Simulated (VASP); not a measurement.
VASP runs on La (dhcp, with the cell strained in the plane and one atom moved off its site) share one base input (PBE GGA, plane waves, VASP's PBE PAW potentials (set 64)) and change the settings named in each case.

INCAR:
```
ALGO=Normal
EDIFF=1E-6
ENCUT=400
GGA=PE
ISIF=2
ISMEAR=1
LASPH=.TRUE.
LCHARG=.FALSE.
LMAXMIX=6
LREAL=.FALSE.
LWAVE=.FALSE.
NELM=100
PREC=Accurate
SIGMA=0.1
SYSTEM=La
```

### POSCAR
```
La
24.646620
  0.0742899026  -0.1337323333   0.0000000000
  0.0742899026   0.1337323333   0.0000000000
  0.0000000000   0.0000000000   0.5000000000
La
4
Direct
  0.0000000000   0.0000000000   0.5000000000
  0.0000000000   0.0000000000   0.0000000000
  0.3333330000   0.6666670000   0.2500000000
  0.6843790000   0.3510450000   0.7500000000
```

### KPOINTS
```
Automatic
0
Gamma
 9 9 3
0 0 0
```

POTCAR, in this order: La (PBE.64 set). Program: vasp_std.

```tsv
change	E(σ→0) (eV/atom)	largest force (eV/Å)	−TS (eV)
base run	-4.8765	0.039	0.0005
ISMEAR = 0, NELECT = 43.5, SIGMA = 0.05	___	___	___
ISMEAR = 0, NELECT = 43.9, SIGMA = 0.05	-5.0740	0.040	-0.0081
ISMEAR = 0, NELECT = 43.98, SIGMA = 0.05	-4.9159	0.038	-0.0091
```

Question: Some entries are withheld; supply them.

Answer: 
- ISMEAR = 0, NELECT = 43.5, SIGMA = 0.05, E(σ→0) (eV/atom): -5.8617
- ISMEAR = 0, NELECT = 43.5, SIGMA = 0.05, largest force (eV/Å): 0.059
- ISMEAR = 0, NELECT = 43.5, SIGMA = 0.05, −TS (eV): -0.0048

Charged cells carry a uniform compensating background. Their total energies depend on the zero of the potential, so the fall in energy as electrons are removed doesn't mean that the charged metal is more stable.

Left out are runs that ran out of time, are held back, or changed the cell or the kind of run, fixed moments of cells without a moment, rows past the twelfth, gaps on odd meshes, pressures of charged cells and columns that move by less than the noise.

The compound is La in a distorted dhcp structure, so the forces aren't those of the ideal crystal. The cell was not relaxed at this level.
